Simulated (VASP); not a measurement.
VASP ran on this input.

File POSCAR:
```
PbI2
1
    2.3256000000    -4.0280580000     0.0000000000
    2.3256000000     4.0280580000     0.0000000000
    0.0000000000     0.0000000000     7.1196000000
Pb I
1 2
Direct
  0.0000000000   0.0000000000   0.0000000000
  0.3333330000   0.6666670000   0.2680000000
  0.6666670000   0.3333330000   0.7320000000
```

File KPOINTS:
```
Automatic mesh
0
Gamma
4 4 3
0 0 0
```

### INCAR
```
SYSTEM = PbI2
PREC = Accurate
ENCUT = 180
EDIFF = 1E-6
NELM = 100
ALGO = Normal
LREAL = .FALSE.
LASPH = .TRUE.
ISMEAR = 0
SIGMA = 0.05
GGA = PE
LMAXMIX = 4
LWAVE = .FALSE.
LCHARG = .FALSE.
ISIF = 3
IBRION = 2
NSW = 40
EDIFFG = -0.01
```

POTCAR, in this order: Pb_d I (PBE.64 set). Program: vasp_std.

Task: What happens when VASP runs on this input?

Result: There is a fault: ENCUT is too low for a cell relaxation, so Pulay stress biases the volume. The run ends without an error. Against the sound run, the energy per atom (σ→0) falls by 0.177 eV/atom; the pressure drops by 0.02 GPa; the volume decreases by 23 %.

File standard output:
```
...
 ZBRENT: can't locate minimum, use default step
 trial-energy change:   -0.038346  1 .order   -0.038338   -0.042530   -0.034147
 bond charge predicted
       N       E                     dE             d eps       ncg     rms          rms(c)
DAV:   1    -0.912847588618E+01   -0.54164E-01   -0.13549E+01   324   0.215E+01    0.171E+00
DAV:   2    -0.914347344713E+01   -0.14998E-01   -0.50384E-01   344   0.459E+00    0.486E-01
DAV:   3    -0.913877511259E+01    0.46983E-02   -0.14380E-02   376   0.118E+00    0.455E-01
DAV:   4    -0.913787789207E+01    0.89722E-03   -0.34696E-03   384   0.554E-01    0.226E-01
DAV:   5    -0.913787214449E+01    0.57476E-05   -0.48342E-04   360   0.198E-01    0.550E-02
DAV:   6    -0.913787827942E+01   -0.61349E-05   -0.39535E-05   410   0.504E-02    0.207E-02
DAV:   7    -0.913787775803E+01    0.52140E-06   -0.27618E-06   302   0.148E-02
   7 F= -.91378778E+01 E0= -.91378778E+01  d E =-.101912E+00
 ZBRENT: extrapolating
 bond charge predicted
       N       E                     dE             d eps       ncg     rms          rms(c)
DAV:   1    -0.914052862050E+01   -0.26503E-02   -0.12164E+00   324   0.650E+00    0.469E-01
DAV:   2    -0.914175740230E+01   -0.12288E-02   -0.41551E-02   354   0.135E+00    0.143E-01
DAV:   3    -0.914130968464E+01    0.44772E-03   -0.12751E-03   368   0.357E-01    0.128E-01
DAV:   4    -0.914122348206E+01    0.86203E-04   -0.31738E-04   372   0.168E-01    0.630E-02
DAV:   5    -0.914122496303E+01   -0.14810E-05   -0.38654E-05   360   0.537E-02    0.165E-02
DAV:   6    -0.914122548893E+01   -0.52590E-06   -0.29021E-06   252   0.129E-02
   8 F= -.91412255E+01 E0= -.91412255E+01  d E =-.105259E+00
 bond charge predicted
       N       E                     dE             d eps       ncg     rms          rms(c)
DAV:   1    -0.922106150249E+01   -0.79837E-01   -0.27049E+00   412   0.183E+01    0.156E+00
DAV:   2    -0.915031688186E+01    0.70745E-01   -0.13031E-01   360   0.431E+00    0.587E-01
DAV:   3    -0.913568938724E+01    0.14627E-01   -0.55525E-02   412   0.252E+00    0.291E-01
DAV:   4    -0.913572199415E+01   -0.32607E-04   -0.85901E-04   332   0.207E-01    0.238E-01
DAV:   5    -0.913570781291E+01    0.14181E-04   -0.45514E-04   348   0.190E-01    0.597E-02
DAV:   6    -0.913571279796E+01   -0.49850E-05   -0.51618E-05   360   0.648E-02    0.543E-03
DAV:   7    -0.913571339542E+01   -0.59746E-06   -0.24345E-06   272   0.114E-02
   9 F= -.91357134E+01 E0= -.91357134E+01  d E =0.551209E-02
 trial-energy change:    0.005512  1 .order    0.005565   -0.005127    0.016257
 bond charge predicted
       N       E                     dE             d eps       ncg     rms          rms(c)
DAV:   1    -0.919037287773E+01   -0.54660E-01   -0.15787E+00   412   0.144E+01    0.115E+00
DAV:   2    -0.915054158568E+01    0.39831E-01   -0.71380E-02   360   0.310E+00    0.448E-01
DAV:   3    -0.914192689870E+01    0.86147E-02   -0.32766E-02   416   0.191E+00    0.224E-01
DAV:   4    -0.914192447039E+01    0.24283E-05   -0.46453E-04   332   0.155E-01    0.189E-01
DAV:   5    -0.914188771577E+01    0.36755E-04   -0.24766E-04   350   0.139E-01    0.572E-02
DAV:   6    -0.914187923831E+01    0.84775E-05   -0.41979E-05   344   0.588E-02    0.926E-03
DAV:   7    -0.914187970869E+01   -0.47038E-06   -0.21472E-06   274   0.119E-02
  10 F= -.91418797E+01 E0= -.91418797E+01  d E =-.654220E-03
 ZBRENT: interpolating
 bond charge predicted
       N       E                     dE             d eps       ncg     rms          rms(c)
DAV:   1    -0.914188342948E+01   -0.41912E-05   -0.11402E-04   416   0.119E-01    0.998E-03
DAV:   2    -0.914188012106E+01    0.33084E-05   -0.55545E-06   272   0.283E-02    0.435E-03
DAV:   3    -0.914187968283E+01    0.43822E-06   -0.29571E-06   246   0.171E-02
  11 F= -.91418797E+01 E0= -.91418797E+01  d E =-.654194E-03
 ZBRENT: accuracy reached
 bond charge predicted
       N       E                     dE             d eps       ncg     rms          rms(c)
DAV:   1    -0.914192788102E+01   -0.47760E-04   -0.24072E-03   328   0.351E-01    0.277E-02
DAV:   2    -0.914191086039E+01    0.17021E-04   -0.69579E-05   382   0.748E-02    0.166E-02
DAV:   3    -0.914190203454E+01    0.88258E-05   -0.17486E-05   400   0.461E-02    0.536E-03
DAV:   4    -0.914190139331E+01    0.64122E-06   -0.10744E-06   180   0.102E-02
  12 F= -.91419014E+01 E0= -.91419014E+01  d E =-.217105E-04
 trial-energy change:   -0.000022  1 .order   -0.000023   -0.000030   -0.000016
 reached required accuracy - stopping structural energy minimisation
```

### OUTCAR
```
------------------------ aborting loop because EDIFF is reached ----------------------------------------
  FORCE on cell =-STRESS in cart. coord.  units (eV):
  Direction    XX          YY          ZZ          XY          YZ          ZX
  --------------------------------------------------------------------------------------
  Total        0.0031251      0.0031251     -0.0090848      0.0000000      0.0000000     -0.0000000
  in kB        0.0456960      0.0456960     -0.1328399      0.0000000      0.0000000     -0.0000000
  external PRESSURE =      -0.0138160 kB  Pullay stress =       0.0000000 kB
  volume of cell :      109.57
      direct lattice vectors                 reciprocal lattice vectors
     2.178911974 -3.773986764  0.000000000     0.229472327 -0.132485891  0.000000000
     2.178911974  3.773986764 -0.000000000     0.229472327  0.132485891  0.000000000
    -0.000000000 -0.000000000  6.662371792    -0.000000000  0.000000000  0.150096697
  FREE ENERGIE OF THE ION-ELECTRON SYSTEM (eV)
  ---------------------------------------------------
  free  energy   TOTEN  =        -9.1419013933 eV

  energy  without entropy=       -9.1419013933  energy(sigma->0) =       -9.14190139

 reached required accuracy - stopping structural energy minimisation
```
(Selected blocks of OUTCAR.)

To mend it, set ENCUT = 400.

The mended run (PBE GGA, plane waves, VASP's PBE PAW potentials (set 64)) converges, and its OSZICAR ends with
```
  15 F= -.86110419E+01 E0= -.86110419E+01  d E =-.232914E-03
```

The compound is PbI2 in the 1T layered structure.
